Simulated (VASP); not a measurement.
These are LDA (Ceperley-Alder, Perdew-Zunger), VASP's LDA PAW potentials (set 64) (plane waves; VASP 6.6.1) values and carry that method's errors.

The input files of a VASP run:

### KPOINTS
```
Automatic mesh
0
Gamma
  2 2 1
0 0 0
```

**INCAR**
```
! general
SYSTEM  = Ca(CdAs)2
PREC    = Accurate
ENCUT   = 300   ! plane-wave cut-off (eV)
LREAL   = .FALSE.   ! projection in real space or not
LASPH   = .TRUE.   ! aspherical one-centre terms

! electronic loop
EDIFF   = 1E-6
NELM    = 100   ! most electronic steps
ALGO    = Normal   ! blocked Davidson
LMAXMIX = 4

! smearing
ISMEAR  = -1
SIGMA   = 0.05

! ions
ISIF    = 2   ! forces and stress, cell fixed

! output
LWAVE   = .FALSE.
LCHARG  = .FALSE.
```

POSCAR:
```
Ca(CdAs)2
1
    4.4138800000     0.0000000000     0.0000000000
   -2.2069400000     3.8225320000     0.0000000000
    0.0000000000     0.0000000000     7.2060600000
Ca Cd As
1 2 2
Direct
  0.0000000000   0.0000000000   0.0000000000
  0.3333330000   0.6666670000   0.6332500000
  0.6666670000   0.3333330000   0.3667500000
  0.3333330000   0.6666670000   0.2376600000
  0.6666670000   0.3333330000   0.7623400000
```

POTCAR, in this order: Ca_sv Cd As (LDA.64 set). Program: vasp_std.

At this cut-off the stress carries a Pulay error, which pulls relaxed volumes low. Gaps are read on the run's mesh, which can miss a band edge.

### Question
What does the run give for the energy per atom (σ→0), pressure, largest force, band gap (on the k-mesh)?

### Answer

```yaml
energy per atom (σ→0): -3.561 eV/atom
band gap (on the k-mesh): none by the occupations (the 0.05 eV smearing partly fills levels on both sides of a small gap at Γ, so this doesn't show a metal)
pressure: -2.14 GPa
largest_force: 1.184 eV/Å
```

### OSZICAR
```
...
DAV:   8    -0.178328668452E+02    0.95656E-02   -0.80397E-02   112   0.237E+00    0.829E-01
DAV:   9    -0.178297026061E+02    0.31642E-02   -0.19865E-02   120   0.103E+00    0.161E-01
DAV:  10    -0.178296028879E+02    0.99718E-04   -0.17096E-03   168   0.227E-01    0.384E-02
DAV:  11    -0.178295996432E+02    0.32446E-05   -0.10065E-04   128   0.499E-02    0.237E-02
DAV:  12    -0.178296041397E+02   -0.44964E-05   -0.17596E-05   112   0.269E-02    0.803E-03
DAV:  13    -0.178296054437E+02   -0.13040E-05   -0.40495E-06   112   0.912E-03    0.406E-03
DAV:  14    -0.178296054416E+02    0.20682E-08   -0.63625E-07    64   0.422E-03
   1 F= -.17829605E+02 E0= -.17806414E+02  d E =-.463823E-01
```

The structure comes from a computed database's CaCd2As2 entry (P-3m1); how it stands against other phases isn't given here. The cell was not relaxed at this level. The k-mesh is coarse (spacing up to 0.87 per Å, 2π included), so the numbers may not be converged in it. The run is one of a series of settings (KPOINTS 2×2×1 Γ-centred mesh against the base run), some of them coarse on purpose.
